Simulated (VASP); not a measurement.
Input:

```xyz
2
Lattice="0.0000 2.4524 2.4524 2.4524 0.0000 2.4524 2.4524 2.4524 0.0000" Properties=species:S:1:pos:R:3 pbc="T T T"
Y      0.0000     0.0000     0.0000
N      2.4524     2.4524     2.4524
```

All values below come from PBE GGA, VASP's PBE PAW potentials (set 64) (plane waves; VASP). Run with 600 eV cut-off, 12×12×12 Γ-centred mesh, Gaussian smearing of 0.050 eV, potentials Y_sv N.

Each row applies one change to this cell, which was relaxed at other settings and keeps the small stress of the first row; at a fixed cut-off the stress holds a Pulay part, so it need not integrate to ΔE exactly. Stress is in GPa, positive when the cell is compressed; gaps are those on the k-mesh, and 0.00 means metallic.

```csv
change,ΔE (meV/atom),σxx,σyy,σzz,"largest shear component, with its sign (GPa)",largest force (eV/Å),gap (eV)
none,0.0,-0.16,-0.16,-0.16,0.00,0.000,0.21
shear strain γ_xy = +0.5 %,0.1,-0.16,-0.16,-0.16,-0.62,0.000,0.20
shear strain γ_xy = -0.5 %,0.1,-0.16,-0.16,-0.16,0.62,0.000,0.20
shear strain γ_xy = +1.0 %,0.6,-0.15,-0.15,-0.17,-1.24,0.000,0.18
shear strain γ_xy = -1.0 %,0.6,-0.15,-0.15,-0.17,1.24,0.000,0.18
shear strain γ_xy = +1.5 %,1.3,-0.14,-0.14,-0.18,-1.86,0.000,0.17
shear strain γ_xy = -1.5 %,1.3,-0.14,-0.14,-0.18,1.86,0.000,0.17
shear strain γ_xy = +2.0 %,2.3,-0.13,-0.13,-0.19,-2.48,0.000,0.16
shear strain γ_xy = -2.0 %,2.3,-0.13,-0.13,-0.19,2.48,0.000,0.16
shear strain γ_xy = +2.5 %,3.6,-0.12,-0.12,-0.21,-3.11,0.000,0.15
shear strain γ_xy = -2.5 %,3.6,-0.12,-0.12,-0.21,3.11,0.000,0.15
shear strain γ_xy = +3.0 %,5.1,-0.10,-0.10,-0.24,-3.73,0.000,0.13
shear strain γ_xy = -3.0 %,5.1,-0.10,-0.10,-0.24,3.73,0.000,0.13
```

Failed runs are left out, and for metals the shear rows, which the mesh's noise covers.

The compound is YN in the rock salt structure.
